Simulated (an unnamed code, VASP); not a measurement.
# Two plane-wave programs on HPtBr3

Contents of INCAR:

```
  PREC = Accurate
  ENCUT = 520
  EDIFF = 1E-6
  ISMEAR = 0
  SIGMA = 0.1
  LREAL = F
  LASPH = T
  NELM = 80
  ALGO = Normal
  ISIF = 2
  LWAVE = F
  LCHARG = F
  GGA = PE
  NBANDS = 24
```

KPOINTS

```
regular mesh
0
Gamma
  4 4 4
```

The input POSCAR:

```
HPtBr3
1.0
    4.6842495200      0.0000000000      0.0000000000
    0.0000000000      4.6842495200      0.0000000000
    0.0000000000      0.0000000000      4.6842495200
H Pt Br
1 1 3
Direct
    0.5000000000      0.5000000000      0.5000000000
    0.0000000000      0.0000000000      0.0000000000
    0.5000000000      0.5000000000      0.0000000000
    0.0000000000      0.5000000000      0.5000000000
    0.5000000000      0.0000000000      0.5000000000
```

Input for the unnamed code:

```yaml
crystal:
  lattice:
    - [4.68424952, 0.0, 0.0]
    - [0.0, 4.68424952, 0.0]
    - [0.0, 0.0, 4.68424952]
  atoms:
    - { symbol: H, position: [0.5, 0.5, 0.5] }
    - { symbol: Pt, position: [0.0, 0.0, 0.0] }
    - { symbol: Br, position: [0.5, 0.5, 0.0] }
    - { symbol: Br, position: [0.0, 0.5, 0.5] }
    - { symbol: Br, position: [0.5, 0.0, 0.5] }
basis:
  ecutwfc: 420
kpoints:
  mp_grid: { grid: [4, 4, 4] }
hamiltonian:
  xc: pbe
scf:
  occupations: { method: gaussian, width: 0.1 }
  lower_state_search: "off"
output:
  forces: true
  stress: true
  eigenvalues: true
```

Change from the starting cell: species swapped into the NdCoO3 type (Pm-3m, No. 221).

Alike in both runs: task single point; functional PBE; k mesh 4 × 4 × 4; occupations gaussian, width 0.1 eV; no spin polarisation.

```csv
,VASP,unnamed code
version,VASP 6.6.1,unnamed code
potentials or method,"VASP PAW PBE potentials, release 64 (H, Pt, Br)","scalar-relativistic, plane waves, PAW"
plane-wave cutoff (eV),520,420
valence electrons in the cell,32,40
```

|  | VASP | unnamed code | unnamed code less VASP |
| --- | --- | --- | --- |
| gap on the k mesh at the Fermi level (eV) | none | none | - |
| pressure (GPa) | -2.4 | -2.4 | +0.02 |

A gap of «none» marks a metal or a gap that the smearing closes. The functional is the same, so the differences come from potentials, cutoffs and numerics. The two sets of potentials don't hold the same shells in valence.

Spin-orbit coupling is left out, which matters for the levels of Pt.

How long it took:

|  | unnamed code | VASP |
| --- | --- | --- |
| wall time | 1.7 s | not given |
| run on | 1 thread | 1 core |
| processor | Arm Neoverse V1 | AMD EPYC 9R45 (Zen 5) |
| launch command | `dft run input.yaml --threads 1 --pin off --max-ram 2048MiB --backend cpu --events-out ev --progress --plain --runs-dir out` | `mpirun -np 1 vasp_std > vasp.out` |

Each time is that of a single run on a host shared with other jobs, which can slow it. A run may also have computed things that aren't shown. The unnamed code was a development build.
